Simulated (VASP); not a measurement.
Here is the system:

```
CELL_PARAMETERS angstrom
      0.00000     3.23826     3.23826
      3.23826     0.00000     3.23826
      3.23826     3.23826     0.00000
ATOMIC_POSITIONS crystal
  Sn 0.00000 0.00000 0.00000
  Sn 0.25000 0.25000 0.25000
```

Method: LDA (Ceperley-Alder, Perdew-Zunger), VASP's LDA PAW potentials (set 64) (plane waves; VASP). Settings: 500 eV cut-off, 10×10×10 Γ-centred mesh, first-order Methfessel-Paxton smearing of 0.10 eV, potentials Sn_d.

Energy and stress use the plane-wave basis of the starting cell.

Question: The ions, cell shape and volume at an external pressure of 5.0 GPa are relaxed. Which structure does the run end with?

Answer: 
```
CELL_PARAMETERS angstrom
      0.00000     3.14261     3.14261
      3.14261     0.00000     3.14261
      3.14261     3.14261     0.00000
ATOMIC_POSITIONS crystal
  Sn 0.00000 0.00000 0.00000
  Sn 0.25000 0.25000 0.25000
```
Space group Fd-3m (227), at a tolerance of 0.03 Å.

Question: How do energy and volume change from the first to the last step?

Answer: The energy (σ→0) changes by +40.6 meV/atom and the volume by -8.6 %, in 3 ionic steps.

The compound is Sn in the diamond structure, grey tin, stable below 13 °C at ambient pressure. This run relaxes it under an external pressure of 5 GPa, where white tin is the stable phase, so the result is a metastable structure. Symmetry was kept, so distortions that lower it aren't found.
